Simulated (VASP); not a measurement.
# BeB2 (Pnnm) in VASP: single point with PBE

Aim: the single point of BeB2 with PBE.

All numbers are computed with VASP 6.6.1; they aren't measurements. Logs are shortened: lines on timing, memory, paths and dates and some standing lists are left out, and cuts for length are marked.

**1. The cell of the first run**

The structure is orthorhombic, space group Pnnm (No. 58). Conventional cell: a = 3.971 Å, b = 4.448 Å, c = 2.178 Å, α = 90.00°, β = 90.00°, γ = 90.00°. Around Be (site symmetry 2/m) lie 6 B at 1.75 to 1.77 Å. B (site symmetry m) has 3 Be at 1.75 to 1.77 Å and 1 B at 1.97 Å as nearest neighbours.

The cell was built by a generator and needn't be a form met in nature.

**2. Single point, PBE (species swapped into the FeSb2 type (Pnnm, No. 58))**

File INCAR:

```
SYSTEM = BeB2
  ALGO = Normal
  EDIFF = 1E-7
  ENCUT = 520
  GGA = PE
  ISIF = 2
  ISMEAR = 0
  LASPH = .TRUE.
  LCHARG = .FALSE.
  LREAL = .FALSE.
  LWAVE = .FALSE.
  NBANDS = 17
  NELM = 60
  PREC = Accurate
  SIGMA = 0.1
```

File KPOINTS:

```
k-points
0
G
  4 4 8
  0 0 0
```

File POSCAR:

```
BeB2
1.0
    3.9710061100      0.0000000000      0.0000000000
    0.0000000000      4.4483723300      0.0000000000
    0.0000000000      0.0000000000      2.1781545000
Be B
2 4
Direct
    0.0000000000      0.0000000000      0.0000000000
    0.5000000000      0.5000000000      0.5000000000
    0.1882000000      0.6437000000      0.0000000000
    0.8118000000      0.3563000000      0.0000000000
    0.6882000000      0.8563000000      0.5000000000
    0.3118000000      0.1437000000      0.5000000000
```

Potentials or basis: VASP PAW PBE potentials, release 64 (Be, B).

Command:

```console
$ cat potpaw_PBE.64/Be/POTCAR potpaw_PBE.64/B/POTCAR > POTCAR
$ mpirun -np 1 vasp_std > vasp.out
```

OUTCAR:

```text
SYSTEM = BeB2
   EDIFF = 1E-7
   ENCUT = 520
   GGA = PE
   ISIF = 2
   ISMEAR = 0
   LASPH = .TRUE.
   LREAL = .FALSE.
   NELM = 60
   PREC = Accurate

 ion  position               nearest neighbor table
   1  0.000  0.000  0.000-   3 1.75   4 1.75   5 1.77   6 1.77   5 1.77   6 1.77
   2  0.500  0.500  0.500-   5 1.75   6 1.75   3 1.77   4 1.77   3 1.77   4 1.77
   3  0.188  0.644  0.000-   1 1.75   2 1.77   2 1.77   4 1.97
   4  0.812  0.356  0.000-   1 1.75   2 1.77   2 1.77   3 1.97
   5  0.688  0.856  0.500-   2 1.75   1 1.77   1 1.77   6 1.97
   6  0.312  0.144  0.500-   2 1.75   1 1.77   1 1.77   5 1.97

  LATTYP: Found a simple orthorhombic cell.
 ALAT       =     2.1781545000
 B/A-ratio  =     1.8231058036
 C/A-ratio  =     2.0422666666

  Lattice vectors:

 A1 = (   0.0000000000,   0.0000000000,   2.1781545000)
 A2 = (   3.9710061100,   0.0000000000,   0.0000000000)
 A3 = (   0.0000000000,   4.4483723300,   0.0000000000)

Analysis of symmetry for initial positions (statically):
=====================================================================
 Subroutine PRICEL returns:
 Original cell was already a primitive cell.

 Routine SETGRP: Setting up the symmetry group for a
 simple orthorhombic supercell.

 Subroutine GETGRP returns: Found  8 space group operations
 (whereof  4 operations were pure point group operations)
 out of a pool of  8 trial point group operations.

The static configuration has the point symmetry C_2h.
 The point group associated with its full space group is D_2h.

Analysis of symmetry for dynamics (positions and initial velocities):
=====================================================================
 Subroutine PRICEL returns:
 Original cell was already a primitive cell.

 Routine SETGRP: Setting up the symmetry group for a
 simple orthorhombic supercell.

 Subroutine GETGRP returns: Found  8 space group operations
 (whereof  4 operations were pure point group operations)
 out of a pool of  8 trial point group operations.

The dynamic configuration has the point symmetry C_2h.
 The point group associated with its full space group is D_2h.

 Subroutine INISYM returns: Found  8 space group operations
 (whereof  4 operations are pure point group operations),
 and found     1 'primitive' translations

----------------------------------------------------------------------------------------
[... 100 lines left out ...]
   NELM   =     60;   NELMIN=  2; NELMDL= -5     # of ELM steps
   EDIFF  = 0.1E-06   stopping-criterion for ELM
   LREAL  =      F    real-space projection
   EDIFFG = 0.1E-05   stopping-criterion for IOM
   NSW    =      0    number of steps for IOM
   IBRION =     -1    ionic relax: 0-MD 1-quasi-New 2-CG
   NFREE  =      0    steps in history (QN), initial steepest desc. (CG)
   ISIF   =      2    stress and relaxation
   ISYM   =      2    0-nonsym 1-usesym 2-fastsym
   POTIM  = 0.5000    time-step for ionic-motion
   TEBEG  =    0.0;   TEEND  =   0.0 temperature during run
   PSTRESS=    0.0 pullay stress
   NELECT =      16.0000    total number of electrons
   NUPDOWN=      -1.0000    fix difference up-down
   EMIN   =  10.00;   EMAX   =-10.00  energy-range for DOS
   EFERMI =   0.00;   METHOD = LEGACY
   ISMEAR =     0;   SIGMA  =   0.10  broadening in eV -4-tet -1-fermi 0-gaus
   EFERMI_NEDOS =   21; number of points for ismear=-14 and -15
   IALGO  =     38    algorithm
   IMIX   =      4    mixing-type and parameters
     AMIX     =   0.40;   BMIX     =  1.00
     AMIX_MAG =   1.60;   BMIX_MAG =  1.00
  volume/ion in A,a.u.               =       6.41        43.27
  Fermi-wavevector in a.u.,A,eV,Ry     =   1.221944  2.309140 20.315506  1.493148
  Thomas-Fermi vector in A             =   2.357109
   LORBIT       =      0    0 simple, 1 ext, 2 COOP (PROOUT), +10 PAW based schemes
   GGA     = PE    functional components
   LHFCALC =     F    Hartree Fock is set to
   AEXX    =    0.0000 exact exchange contribution
   IVDW    =     0    specifies the selected vdW correction
   LEPSILON=     F    determine dielectric tensor
   LRPA    =     F    only Hartree local field effects (RPA)
 non-spin polarized calculation
 Gauss-broadening in eV      SIGMA  =   0.10
  energy-cutoff  :      520.00
  volume of cell :       38.48
 maximum number of plane-waves:      1064
 NGX is ok and might be reduce to    30
   NGX = 15   NGY = 17   NGZ =  9

 number of electron      15.9999999 magnetization

 Free energy of the ion-electron system (eV)
  ---------------------------------------------------
  ext. energy  EPLUGINS =         0.00000000
  ---------------------------------------------------
  free energy    TOTEN  =       -24.74948824 eV

  energy without entropy =      -24.74002268  energy(sigma->0) =      -24.74475546

 E-fermi :   8.0996     XC(G=0): -12.1438

 val. band max:        8.0675462584   @ k =   0.2500   0.2500   0.1250
 cond. band min:       8.1082665343   @ k =   0.0000   0.5000   0.3750
 fundamental gap:      0.0407202760
 Fermi energy:         8.0996123631

 k-point     1 :       0.0000    0.0000    0.0000
  band No.  band energies     occupation
      1      -7.1906      2.00000
      2      -1.9954      2.00000
      3      -0.8319      2.00000
      4      -0.5302      2.00000
      5       0.6611      2.00000
      6       4.1181      2.00000
[... 457 lines left out ...]
      4      -0.6473      2.00000
      5       4.7891      2.00000
      6       4.7891      2.00000
[... 9 lines left out ...]
     16      16.2966      0.00000
     17      22.6466      0.00000

 [... further k-points ...]
[... 5 lines left out ...]
  --------------------------------------------------------------------------------------
  -------------------------------------------------------------------------------------
  Total       14.9018159     15.0804863      3.1396048     -0.0000000      0.0000000      0.0000000
  in kB      620.5251786    627.9651776    130.7360032     -0.0000000      0.0000000      0.0000000
  external PRESSURE =     459.7421198 kB  Pullay stress =       0.0000000 kB

 VOLUME and BASIS-vectors are now :
 -----------------------------------------------------------------------------
  energy-cutoff  :      520.00
  volume of cell :       38.48
      direct lattice vectors                 reciprocal lattice vectors
     3.971006110  0.000000000  0.000000000     0.251825349  0.000000000  0.000000000
     0.000000000  4.448372330  0.000000000     0.000000000  0.224801326  0.000000000
     0.000000000  0.000000000  2.178154500     0.000000000  0.000000000  0.459104255

 POSITION                                       TOTAL-FORCE (eV/Angst)
 -----------------------------------------------------------------------------------
      0.00000      0.00000      0.00000        -0.000000      0.000000      0.000000
      1.98550      2.22419      1.08908        -0.000000      0.000000      0.000000
      0.74734      2.86342      0.00000        -1.560883     -1.162364      0.000000
      3.22366      1.58496      0.00000         1.560883      1.162364      0.000000
      2.73285      3.80914      1.08908        -1.560883      1.162364      0.000000
      1.23816      0.63923      1.08908         1.560883     -1.162364      0.000000
 -----------------------------------------------------------------------------------
    total drift:                                0.000000      0.000000      0.000000

  FREE ENERGIE OF THE ION-ELECTRON SYSTEM (eV)
  ---------------------------------------------------
  free  energy   TOTEN  =       -24.7494882406 eV

  energy  without entropy=      -24.7400226764  energy(sigma->0) =      -24.74475546
```

OSZICAR:

```text
N       E                     dE             d eps       ncg     rms          rms(c)
DAV:   1     0.236737761951E+02    0.23674E+02   -0.71974E+03  1530   0.857E+02
DAV:   2    -0.244535788715E+02   -0.48127E+02   -0.43425E+02  2168   0.167E+02
DAV:   3    -0.258424807371E+02   -0.13889E+01   -0.13588E+01  1926   0.240E+01
DAV:   4    -0.258487319178E+02   -0.62512E-02   -0.62466E-02  1901   0.176E+00
DAV:   5    -0.258487633744E+02   -0.31457E-04   -0.31454E-04  1929   0.114E-01    0.527E+00
DAV:   6    -0.249127355917E+02    0.93603E+00   -0.11387E+00  1967   0.673E+00    0.270E+00
DAV:   7    -0.247546419274E+02    0.15809E+00   -0.40408E-01  1925   0.397E+00    0.843E-01
DAV:   8    -0.247495032851E+02    0.51386E-02   -0.24927E-02  1724   0.104E+00    0.976E-02
DAV:   9    -0.247494914184E+02    0.11867E-04   -0.35200E-04  1954   0.123E-01    0.282E-02
DAV:  10    -0.247494878814E+02    0.35370E-05   -0.16853E-05  1758   0.255E-02    0.626E-03
DAV:  11    -0.247494881923E+02   -0.31091E-06   -0.14507E-06  1902   0.782E-03    0.189E-03
DAV:  12    -0.247494882406E+02   -0.48267E-07   -0.82120E-08   937   0.193E-03
   1 F= -.24749488E+02 E0= -.24744755E+02  d E =-.946556E-02
```

stdout:

```text
POSCAR found type information on POSCAR BeB
 POSCAR found :  2 types and       6 ions
 scaLAPACK will be used
 LDA part: xc-table for (Slater+PW92), standard interpolation
 POSCAR, INCAR and KPOINTS ok, starting setup
 FFT: planning ... GRIDC
 FFT: planning ... GRID_SOFT
 FFT: planning ... GRID
 WAVECAR not read
 entering main loop
```

Wall time 40 s (1 thread of AMD EPYC 7R43 (Zen 3), shared host); peak memory 0.12 GiB.

What came out:

```
Free energy            : -24.7495 eV
Pressure               : 46.0 GPa
Largest force          : 1.946 eV/Å
Band gap on the k mesh : none (metal or under the smearing width)
```

Forces in eV/Å, atoms in the order of the input:
```
Be   0.000  0.000  0.000
Be   0.000  0.000  0.000
B   -1.561 -1.162  0.000
B    1.561  1.162  0.000
B   -1.561  1.162  0.000
B    1.561 -1.162  0.000
```

Caveat: the k mesh is coarse (spacing up to 0.40 Å⁻¹), so the values aren't converged; the pressure on the cell as given is tens of GPa; forces of over 1 eV/Å show positions far from the minimum, so gaps and moduli don't describe the material at rest.
